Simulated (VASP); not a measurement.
Method: vdW-DF2, VASP's PBE PAW potentials (set 64) (plane waves; VASP).

Input for VASP

**POSCAR**
```
KZnF3
1.0
  4.0500000000   0.0000000000   0.0000000000
  0.0000000000   4.0500000000   0.0000000000
  0.0000000000   0.0000000000   4.0500000000
K Zn F
1 1 3
Cart
  0.0000000000   0.0000000000   0.0000000000
  2.0250000000   2.0250000000   2.0250000000
  2.0250000000   0.0000000000   2.0250000000
  0.0000000000   2.0250000000   2.0250000000
  2.0250000000   2.0250000000   0.0000000000
```

KPOINTS:
```
Automatic mesh
0
Gamma
5 5 5
0 0 0
```

### INCAR
```
SYSTEM = KZnF3
PREC = Accurate
ENCUT = 520
EDIFF = 1E-6
NELM = 100
ALGO = Normal
LREAL = .FALSE.
LASPH = .TRUE.
ISMEAR = 0
SIGMA = 0.05
GGA = ML
ZAB_VDW = -1.8867
LUSE_VDW = .TRUE.
AGGAC = 0.0
LMAXMIX = 4
LWAVE = .FALSE.
LCHARG = .FALSE.
IBRION = 2
ISIF = 3
NSW = 60
EDIFFG = -0.02
```

POTCAR, in this order: K_sv Zn F (PBE.64 set). Program: vasp_std.

Output

**OSZICAR**
```
       N       E                     dE             d eps       ncg     rms          rms(c)
DAV:   1     0.464363434397E+03    0.46436E+03   -0.23005E+04   500   0.199E+03
DAV:   2     0.214404633615E+02   -0.44292E+03   -0.43136E+03   604   0.496E+02
DAV:   3    -0.127878001553E+02   -0.34228E+02   -0.34128E+02   590   0.153E+02
DAV:   4    -0.135008501004E+02   -0.71305E+00   -0.71248E+00   808   0.203E+01
DAV:   5    -0.135111458572E+02   -0.10296E-01   -0.10274E-01   624   0.206E+00    0.131E+01
DAV:   6    -0.103470863118E+02    0.31641E+01   -0.12436E+01   717   0.434E+01    0.753E+00
DAV:   7    -0.104221382419E+02   -0.75052E-01   -0.17194E+00   518   0.925E+00    0.488E+00
DAV:   8    -0.104074148537E+02    0.14723E-01   -0.59964E-01   664   0.151E+01    0.160E+00
DAV:   9    -0.103726783034E+02    0.34737E-01   -0.10599E-01   758   0.927E+00    0.585E-01
DAV:  10    -0.103687751124E+02    0.39032E-02   -0.57879E-02   726   0.539E+00    0.148E-01
DAV:  11    -0.103690449828E+02   -0.26987E-03   -0.84310E-03   576   0.909E-01    0.385E-02
DAV:  12    -0.103690995578E+02   -0.54575E-04   -0.43950E-04   696   0.451E-01    0.444E-02
DAV:  13    -0.103690784603E+02    0.21098E-04   -0.17175E-04   589   0.474E-01    0.191E-02
DAV:  14    -0.103690784993E+02   -0.39008E-07   -0.74944E-05   574   0.637E-02    0.501E-03
DAV:  15    -0.103690780109E+02    0.48832E-06   -0.23646E-06   396   0.248E-02
   1 F= -.10369078E+02 E0= -.10369078E+02  d E =-.103691E+02
       N       E                     dE             d eps       ncg     rms          rms(c)
DAV:   1    -0.132974360268E+02   -0.29284E+01   -0.54363E+01   546   0.104E+02    0.136E+01
DAV:   2    -0.107512277946E+02    0.25462E+01   -0.10874E+01   528   0.312E+01    0.360E+00
DAV:   3    -0.105301202372E+02    0.22111E+00   -0.32970E-01   620   0.147E+01    0.278E+00
DAV:   4    -0.104777537262E+02    0.52367E-01   -0.13843E-01   797   0.440E+00    0.172E+00
DAV:   5    -0.104720100763E+02    0.57436E-02   -0.15884E-02   796   0.973E-01    0.351E-01
DAV:   6    -0.104711513297E+02    0.85875E-03   -0.23853E-03   939   0.176E+00    0.660E-02
DAV:   7    -0.104711636207E+02   -0.12291E-04   -0.57332E-04   633   0.190E-01    0.360E-02
DAV:   8    -0.104711624284E+02    0.11924E-05   -0.98956E-05   804   0.202E-01    0.142E-02
DAV:   9    -0.104711577058E+02    0.47226E-05   -0.19804E-05   682   0.166E-01    0.390E-03
DAV:  10    -0.104711576845E+02    0.21228E-07   -0.52435E-06   479   0.215E-02
   2 F= -.10471158E+02 E0= -.10471158E+02  d E =-.102080E+00
       N       E                     dE             d eps       ncg     rms          rms(c)
DAV:   1    -0.104904599877E+02   -0.19302E-01   -0.34412E-01   576   0.783E+00    0.106E+00
DAV:   2    -0.104736221059E+02    0.16838E-01   -0.79451E-02   538   0.288E+00    0.276E-01
DAV:   3    -0.104722805441E+02    0.13416E-02   -0.19892E-03   636   0.136E+00    0.181E-01
DAV:   4    -0.104719676224E+02    0.31292E-03   -0.10427E-03   772   0.375E-01    0.117E-01
DAV:   5    -0.104719464533E+02    0.21169E-04   -0.15914E-04   787   0.131E-01    0.248E-02
DAV:   6    -0.104719416956E+02    0.47577E-05   -0.47593E-05   885   0.220E-01    0.797E-03
DAV:   7    -0.104719411853E+02    0.51023E-06   -0.54731E-06   611   0.346E-02
   3 F= -.10471941E+02 E0= -.10471941E+02  d E =-.102863E+00
```

File OUTCAR:
```
------------------------ aborting loop because EDIFF is reached ----------------------------------------
  FORCE on cell =-STRESS in cart. coord.  units (eV):
  Direction    XX          YY          ZZ          XY          YZ          ZX
  --------------------------------------------------------------------------------------
  Total       -0.0158831     -0.0158831     -0.0158831     -0.0000000      0.0000000      0.0000000
  in kB       -0.3555086     -0.3555086     -0.3555086     -0.0000000      0.0000000      0.0000000
  external PRESSURE =      -0.3555086 kB  Pullay stress =       0.0000000 kB
  volume of cell :       71.58
      direct lattice vectors                 reciprocal lattice vectors
     4.152072824  0.000000000 -0.000000000     0.240843560  0.000000000  0.000000000
    -0.000000000  4.152072824 -0.000000000     0.000000000  0.240843560  0.000000000
    -0.000000000  0.000000000  4.152072824     0.000000000  0.000000000  0.240843560
 POSITION                                       TOTAL-FORCE (eV/Angst)
 -----------------------------------------------------------------------------------
      0.00000      0.00000      0.00000         0.000000      0.000000      0.000000
      2.07604      2.07604      2.07604        -0.000000      0.000000      0.000000
      2.07604      0.00000      2.07604         0.000000      0.000000      0.000000
     -0.00000      2.07604      2.07604        -0.000000      0.000000      0.000000
      2.07604      2.07604     -0.00000         0.000000      0.000000      0.000000
 -----------------------------------------------------------------------------------
    total drift:                                0.000000      0.000000     -0.000000
  FREE ENERGIE OF THE ION-ELECTRON SYSTEM (eV)
  ---------------------------------------------------
  free  energy   TOTEN  =       -10.4719411853 eV

  energy  without entropy=      -10.4719411853  energy(sigma->0) =      -10.47194119

 reached required accuracy - stopping structural energy minimisation
```
(Selected blocks of OUTCAR.)

### CONTCAR
```
KZnF3
   1.00000000000000
     4.1520728236623023    0.0000000000000000   -0.0000000000000000
    -0.0000000000000000    4.1520728236623023   -0.0000000000000000
    -0.0000000000000000    0.0000000000000000    4.1520728236623023
  K               Zn              F
     1     1     3
Direct
     0.0000000000000000    0.0000000000000000    0.0000000000000000
     0.5000000000000000    0.5000000000000000    0.5000000000000000
     0.5000000000000000    0.0000000000000000    0.5000000000000000
     0.0000000000000000    0.5000000000000000    0.5000000000000000
     0.5000000000000000    0.5000000000000000    0.0000000000000000
```

Energy and stress use the plane-wave basis of the starting cell.

The compound is KZnF3 in the cubic perovskite structure. This run relaxes it. Symmetry was kept, so distortions that lower it aren't found. The start is a generated cell with a = 4.05 Å that hadn't been relaxed before.
